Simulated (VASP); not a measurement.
# Yb2Ge (P-3m1) in VASP: single point with PBE

Aim: the single point of Yb2Ge with PBE.

All numbers are computed with VASP 6.6.1; they aren't measurements. Logs are shortened: lines on timing, memory, paths and dates and some standing lists are left out, and cuts for length are marked.

## Step 1: The cell of the first run

Symmetry: P-3m1, No. 164, trigonal system. The conventional cell has a = 4.120 Å, b = 4.120 Å, c = 6.728 Å, α = 90.00°, β = 90.00°, γ = 120.00°. Ge (site symmetry -3m) has 6 Yb at 2.91 Å within 3.8 Å. Within 3.8 Å of Yb (site symmetry 3m) lie 3 Ge at 2.91 Å.

## Step 2: Single point, PBE

INCAR

```
ALGO = Normal
EDIFF = 1E-6
ENCUT = 600
GGA = PE
GGA_COMPAT = False
ISIF = 2
ISMEAR = -1
LASPH = True
LCHARG = False
LMAXMIX = 6
LREAL = False
LWAVE = False
NBANDS = 38
NELM = 200
PREC = Accurate
SIGMA = 0.1
```

KPOINTS

```
k-points
0
Gamma
  6 6 3
```

POSCAR

```
Yb2Ge
1.0
   -2.6369205582      0.7047108148     -3.0859276514
    3.9824545610     -0.6784484718     -0.8078827973
   -1.2188249093     -6.5999025715     -0.4656876055
Ge Yb
1 2
Direct
    0.0000000000      0.0000000000      0.0000000000
    0.3333330000      0.6666670000      0.2500000000
    0.6666670000      0.3333330000      0.7500000000
```

Potentials or basis: VASP PAW PBE potentials, release 64 (Ge_d, Yb).

Started as:

```
$ cat potpaw_PBE.64/Ge_d/POTCAR potpaw_PBE.64/Yb/POTCAR > POTCAR
$ mpirun -np 1 vasp_std > vasp.out
```

OUTCAR:

```text
EDIFF = 1E-6
   ENCUT = 600
   GGA = PE
   ISIF = 2
   ISMEAR = -1
   LASPH = True
   LREAL = False
   NELM = 200
   PREC = Accurate

 ion  position               nearest neighbor table
   1  0.000  0.000  0.000-   2 2.91   3 2.91   2 2.91   3 2.91   3 2.91   2 2.91
   2  0.333  0.667  0.250-   1 2.91   1 2.91   1 2.91
   3  0.667  0.333  0.750-   1 2.91   1 2.91   1 2.91

  LATTYP: Found a hexagonal cell.
 ALAT       =     4.1198200000
 C/A-ratio  =     1.6329931890

  Lattice vectors:

 A1 = (  -2.6369205582,   0.7047108148,  -3.0859276514)
 A2 = (   3.9824545610,  -0.6784484718,  -0.8078827973)
 A3 = (  -1.2188249093,  -6.5999025715,  -0.4656876055)

Analysis of symmetry for initial positions (statically):
=====================================================================
 Subroutine PRICEL returns:
 Original cell was already a primitive cell.

 Routine SETGRP: Setting up the symmetry group for a
 hexagonal supercell.

 Subroutine GETGRP returns: Found 12 space group operations
 (whereof 12 operations were pure point group operations)
 out of a pool of 24 trial point group operations.

The static configuration has the point symmetry D_3d.

Analysis of symmetry for dynamics (positions and initial velocities):
=====================================================================
 Subroutine PRICEL returns:
 Original cell was already a primitive cell.

 Routine SETGRP: Setting up the symmetry group for a
 hexagonal supercell.

 Subroutine GETGRP returns: Found 12 space group operations
 (whereof 12 operations were pure point group operations)
 out of a pool of 24 trial point group operations.

The dynamic configuration has the point symmetry D_3d.

 Subroutine INISYM returns: Found 12 space group operations
 (whereof 12 operations are pure point group operations),
 and found     1 'primitive' translations

----------------------------------------------------------------------------------------

                                     Primitive cell

  volume of cell :      98.8894

  direct lattice vectors                    reciprocal lattice vectors
    -2.636920558  0.704710815 -3.085927651    -0.050723373  0.028711349 -0.274152019
     3.982454561 -0.678448472 -0.807882797     0.209274220 -0.025616749 -0.184674418
    -1.218824909 -6.599902572 -0.465687605    -0.026928744 -0.145818389 -0.010288912

  length of vectors
     4.119820000  4.119819325  6.727638000     0.280279381  0.280279427  0.148640578

  position of ions in fractional coordinates (direct lattice)
     0.000000000  0.000000000  0.000000000
     0.333333000  0.666667000  0.250000000
     0.666667000  0.333333000  0.750000000

  ion indices of the primitive-cell ions
   primitive index   ion index
                 1           1
                 2           2
                 3           3

----------------------------------------------------------------------------------------

 KPOINTS: k-points

Automatic generation of k-mesh.
 Grid dimensions read from file:
 generate k-points for:    6    6    3

 Generating k-lattice:

  Cartesian coordinates                     Fractional coordinates (reciprocal lattice)
    -0.008453896  0.004785225 -0.045692003     0.166666667  0.000000000  0.000000000
     0.034879037 -0.004269458 -0.030779070     0.000000000  0.166666667  0.000000000
    -0.008976248 -0.048606130 -0.003429637    -0.000000000 -0.000000000  0.333333333

  Length of vectors
     0.046713230  0.046713238  0.049546859

  Shift w.r.t. Gamma in fractional coordinates (k-lattice)
     0.000000000  0.000000000  0.000000000

 Subroutine IBZKPT returns following result:
 ===========================================

 Found     17 irreducible k-points:

 Following reciprocal coordinates:
            Coordinates               Weight
  0.000000  0.000000  0.000000      1.000000
  0.166667  0.000000 -0.000000      6.000000
  0.333333  0.000000  0.000000      6.000000
  0.500000 -0.000000  0.000000      3.000000
  0.166667  0.166667  0.000000      6.000000
  0.333333  0.166667 -0.000000     12.000000
[... 9 lines left out ...]
 -0.166667  0.500000  0.333333     12.000000
  0.333333  0.333333  0.333333      4.000000
   k-points           NKPTS =     17   k-points in BZ     NKDIM =     17   number of bands    NBANDS=     38
   number of dos      NEDOS =    301   number of ions     NIONS =      3
   total plane-waves  NPLWV =  69984
   dimension x,y,z NGX =    36 NGY =   36 NGZ =   54
   dimension x,y,z NGXF=    72 NGYF=   72 NGZF=  108
   ions per type =               1   2
   NGX,Y,Z   is equivalent  to a cutoff of  14.53, 14.53, 13.34 a.u.
   NGXF,Y,Z  is equivalent  to a cutoff of  29.05, 29.05, 26.69 a.u.
 SYSTEM =  unknown system
   PREC   = accura    normal or accurate (medium, high low for compatibility)
   ISTART =      0    job   : 0-new  1-cont  2-samecut
   ICHARG =      2    charge: 1-file 2-atom 10-const
   ISPIN  =      1    spin polarized calculation?
   LNONCOLLINEAR =      F non collinear calculations
   LSORBIT =      F    spin-orbit coupling
   LASPH  =      T    aspherical Exc in radial PAW
   ENCUT  =  600.0 eV  44.10 Ry    6.64 a.u.   8.23  8.23 13.44*2*pi/ulx,y,z
   NELM   =    200;   NELMIN=  2; NELMDL= -5     # of ELM steps
   EDIFF  = 0.1E-05   stopping-criterion for ELM
   LREAL  =      F    real-space projection
   EDIFFG = 0.1E-04   stopping-criterion for IOM
   NSW    =      0    number of steps for IOM
   IBRION =     -1    ionic relax: 0-MD 1-quasi-New 2-CG
   NFREE  =      0    steps in history (QN), initial steepest desc. (CG)
   ISIF   =      2    stress and relaxation
   ISYM   =      2    0-nonsym 1-usesym 2-fastsym
   POTIM  = 0.5000    time-step for ionic-motion
   TEBEG  =    0.0;   TEEND  =   0.0 temperature during run
   PSTRESS=    0.0 pullay stress
   NELECT =      62.0000    total number of electrons
   NUPDOWN=      -1.0000    fix difference up-down
   EMIN   =  10.00;   EMAX   =-10.00  energy-range for DOS
   EFERMI =   0.00;   METHOD = LEGACY
   ISMEAR =    -1;   SIGMA  =   0.10  broadening in eV -4-tet -1-fermi 0-gaus
   EFERMI_NEDOS =   21; number of points for ismear=-14 and -15
   IALGO  =     38    algorithm
   IMIX   =      4    mixing-type and parameters
     AMIX     =   0.40;   BMIX     =  1.00
     AMIX_MAG =   1.60;   BMIX_MAG =  1.00
  volume/ion in A,a.u.               =      32.96       222.45
  Fermi-wavevector in a.u.,A,eV,Ry     =   1.401164  2.647815 26.711767  1.963259
  Thomas-Fermi vector in A             =   2.524052
   LORBIT       =      0    0 simple, 1 ext, 2 COOP (PROOUT), +10 PAW based schemes
   GGA     = PE    functional components
   LHFCALC =     F    Hartree Fock is set to
   AEXX    =    0.0000 exact exchange contribution
   IVDW    =     0    specifies the selected vdW correction
   LEPSILON=     F    determine dielectric tensor
   LRPA    =     F    only Hartree local field effects (RPA)
 non-spin polarized calculation
  energy-cutoff  :      600.00
  volume of cell :       98.89
 maximum number of plane-waves:      3322
 NGX is ok and might be reduce to    36
   NGX = 17   NGY = 17   NGZ = 27

 number of electron      61.9999997 magnetization

 Free energy of the ion-electron system (eV)
  ---------------------------------------------------
  ext. energy  EPLUGINS =         0.00000000
  ---------------------------------------------------
  free energy    TOTEN  =       -12.46298014 eV

  energy without entropy =      -12.22954589  energy(sigma->0) =      -12.34626301

 E-fermi :   1.8258     XC(G=0):  -9.3083

 val. band max:        1.8040106810   @ k =   0.5000  -0.0000   0.0000
 cond. band min:       1.8864842706   @ k =   0.5000  -0.0000   0.3333
 fundamental gap:      0.0824735896
 Fermi energy:         1.8258075623

 k-point     1 :       0.0000    0.0000    0.0000
  band No.  band energies     occupation
      1     -49.9033      2.00000
      2     -49.8999      2.00000
      3     -22.2905      2.00000
      4     -22.2354      2.00000
      5     -22.2354      2.00000
      6     -22.1605      2.00000
[... 30 lines left out ...]
     37       5.1545      0.00000
     38       5.9677      0.00000

 k-point     2 :       0.1667    0.0000   -0.0000
  band No.  band energies     occupation
      1     -49.9025      2.00000
      2     -49.8995      2.00000
      3     -22.2787      2.00000
      4     -22.2448      2.00000
      5     -22.2357      2.00000
      6     -22.1928      2.00000
[... 30 lines left out ...]
     37       5.1561      0.00000
     38       6.2515      0.00000

 k-point     3 :       0.3333    0.0000    0.0000
  band No.  band energies     occupation
      1     -49.9009      2.00000
      2     -49.8989      2.00000
      3     -22.2620      2.00000
      4     -22.2556      2.00000
      5     -22.2447      2.00000
      6     -22.2357      2.00000
[... 30 lines left out ...]
     37       6.0223      0.00000
     38       6.2450      0.00000

 k-point     4 :       0.5000   -0.0000    0.0000
  band No.  band energies     occupation
      1     -49.8999      2.00000
      2     -49.8988      2.00000
      3     -22.2860      2.00000
      4     -22.2494      2.00000
      5     -22.2381      2.00000
      6     -22.2348      2.00000
[... 30 lines left out ...]
     37       6.0063      0.00000
     38       6.9284      0.00000
[... 416 lines left out ...]
      4     -22.2652      2.00000
      5     -22.2435      2.00000
      6     -22.2318      2.00000
[... 30 lines left out ...]
     37       5.7239      0.00000
     38       6.8222      0.00000

 k-point    16 :      -0.1667    0.5000    0.3333
  band No.  band energies     occupation
      1     -49.8996      2.00000
      2     -49.8990      2.00000
      3     -22.2796      2.00000
      4     -22.2714      2.00000
      5     -22.2455      2.00000
      6     -22.2282      2.00000
[... 30 lines left out ...]
     37       6.2245      0.00000
     38       6.6962      0.00000

 k-point    17 :       0.3333    0.3333    0.3333
  band No.  band energies     occupation
      1     -49.8990      2.00000
      2     -49.8990      2.00000
      3     -22.2645      2.00000
      4     -22.2645      2.00000
      5     -22.2500      2.00000
      6     -22.2295      2.00000
[... 30 lines left out ...]
     37       5.3742      0.00000
     38       6.5133      0.00000

------------------------ aborting loop because EDIFF is reached ----------------------------------------

  FORCE on cell =-STRESS in cart. coord.  units (eV):
  Direction    XX          YY          ZZ          XY          YZ          ZX
  --------------------------------------------------------------------------------------
  -------------------------------------------------------------------------------------
  Total       -1.5049172     -0.7559182     -1.5275026      0.1432039      0.0547153      0.0101041
  in kB      -24.3822380    -12.2471701    -24.7481587      2.3201486      0.8864814      0.1637039
  external PRESSURE =     -20.4591889 kB  Pullay stress =       0.0000000 kB

 VOLUME and BASIS-vectors are now :
 -----------------------------------------------------------------------------
  energy-cutoff  :      600.00
  volume of cell :       98.89
      direct lattice vectors                 reciprocal lattice vectors
    -2.636920558  0.704710815 -3.085927651    -0.050723373  0.028711349 -0.274152019
     3.982454561 -0.678448472 -0.807882797     0.209274220 -0.025616749 -0.184674418
    -1.218824909 -6.599902572 -0.465687605    -0.026928744 -0.145818389 -0.010288912

 POSITION                                       TOTAL-FORCE (eV/Angst)
 -----------------------------------------------------------------------------------
      0.00000      0.00000      0.00000         0.000000     -0.000000      0.000000
      1.47129     -1.86737     -1.68365        -0.021163     -0.114597     -0.008086
     -1.34458     -4.70627     -2.67585         0.021163      0.114597      0.008086
 -----------------------------------------------------------------------------------
    total drift:                               -0.000000     -0.000000     -0.000000

  FREE ENERGIE OF THE ION-ELECTRON SYSTEM (eV)
  ---------------------------------------------------
  free  energy   TOTEN  =       -12.4629801373 eV

  energy  without entropy=      -12.2295458891  energy(sigma->0) =      -12.34626301
```

It took 2.6 min on 1 thread of AMD EPYC 7R13 (Zen 3), shared host; peak memory 0.27 GiB.

Results:

* Free energy: -12.4630 eV
* Pressure: -2.0 GPa
* Largest force: 0.117 eV/Å
* Band gap on the k mesh: zero (bands 31 and 32 overlap by 0.51 eV)

Forces in eV/Å, atoms in the order of the input:
```
Ge   0.000  0.000  0.000
Yb  -0.021 -0.115 -0.008
Yb   0.021  0.115  0.008
```

Stress tensor (GPa, compression positive):
```
-2.44  0.23  0.02
 0.23 -1.22  0.09
 0.02  0.09 -2.47
```

Caveat: spin-orbit coupling is left out, which moves the levels of the heavy elements. Spin polarisation is off, so any magnetic state and its effect on volume and gap are missing.

The gap in the log of VASP goes by the Fermi energy; the results here count the filled bands.